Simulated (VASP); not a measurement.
OSZICAR of a VASP run on Ag$_{2}$O (space group Pn-3m):

OSZICAR:
```
       N       E                     dE             d eps       ncg     rms          rms(c)
DAV:   1     0.326062148475E+03    0.32606E+03   -0.25012E+04   660   0.133E+03
DAV:   2    -0.124067928840E+02   -0.33847E+03   -0.32871E+03   743   0.321E+02
DAV:   3    -0.302404331204E+02   -0.17834E+02   -0.17659E+02   734   0.746E+01
DAV:   4    -0.304594852731E+02   -0.21905E+00   -0.21881E+00   725   0.868E+00
DAV:   5    -0.304618624416E+02   -0.23772E-02   -0.23733E-02   756   0.872E-01    0.218E+01
DAV:   6    -0.269749664483E+02    0.34869E+01   -0.23017E+01   803   0.358E+01    0.130E+01
DAV:   7    -0.266725926521E+02    0.30237E+00   -0.21943E+00   748   0.120E+01    0.928E+00
DAV:   8    -0.267221635592E+02   -0.49571E-01   -0.12513E+00   702   0.582E+00    0.376E+00
DAV:   9    -0.266259939760E+02    0.96170E-01   -0.29652E-01   799   0.321E+00    0.879E-01
DAV:  10    -0.266242239548E+02    0.17700E-02   -0.25196E-02   687   0.884E-01    0.234E-01
DAV:  11    -0.266241782223E+02    0.45732E-04   -0.36346E-04   776   0.111E-01    0.187E-01
DAV:  12    -0.266241048123E+02    0.73410E-04   -0.16393E-04   666   0.789E-02    0.444E-02
DAV:  13    -0.266240792366E+02    0.25576E-04   -0.14263E-04   847   0.756E-02    0.119E-02
DAV:  14    -0.266240796534E+02   -0.41686E-06   -0.85946E-06   609   0.191E-02
   1 F= -.26624080E+02 E0= -.26622017E+02  d E =-.412584E-02
```

Q: Which electronic solver shows in the log?

A: It is blocked Davidson (ALGO = Normal, or the opening steps of other solvers). The INCAR had ALGO = Normal.

Q: Can the final energy be trusted as converged?

A: The calculation finished and met its thresholds. It stopped with EDIFF = 1E-6, NELM = 100 (LDA (Ceperley-Alder, Perdew-Zunger), plane waves, VASP's LDA PAW potentials (set 64)).

The structure is a typed Ag2O crystal (Pn-3m). The cell was not relaxed at this level. The k-mesh is coarse (spacing up to 0.33 per Å, 2π included), so the numbers may not be converged in it. The run is one of a series of settings (GGA removed, POTCAR Ag O (LDA.64 set) against the base run), some of them coarse on purpose.
